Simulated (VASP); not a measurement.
A cell of Sn (diamond) near equilibrium:

```yaml
crystal:
  lattice:
    - [0.00000, 3.32622, 3.32622]
    - [3.32622, 0.00000, 3.32622]
    - [3.32622, 3.32622, 0.00000]
  atoms:
    - { symbol: Sn, position: [0.00000, 0.00000, 0.00000] }
    - { symbol: Sn, position: [0.25000, 0.25000, 0.25000] }
```

Level of theory: PBE GGA, VASP's PBE PAW potentials (set 64) (plane waves; VASP).

| run | ΔE (meV/atom) | σxx | σyy | σzz | largest shear component, with its sign (GPa) | largest force (eV/Å) |
|---|---|---|---|---|---|---|
| as it is | 0.0 | 0.03 | 0.03 | 0.03 | 0.00 | 0.000 |
| after one change | 2.7 | 1.13 | 0.61 | 0.61 | 0.00 | 0.000 |
Stress is in GPa, positive when the cell is compressed.

### Question
Which change was made?
A) biaxial strain of +0.5 % in the xz plane
B) uniaxial strain of -2.0 % along x
C) uniaxial strain of +4.0 % along y
D) atom 2 (Sn) moved by 0.150 Å along x

### Answer
B, uniaxial strain of -2.0 % along x

The compound is Sn in the diamond structure, grey tin, stable below 13 °C.
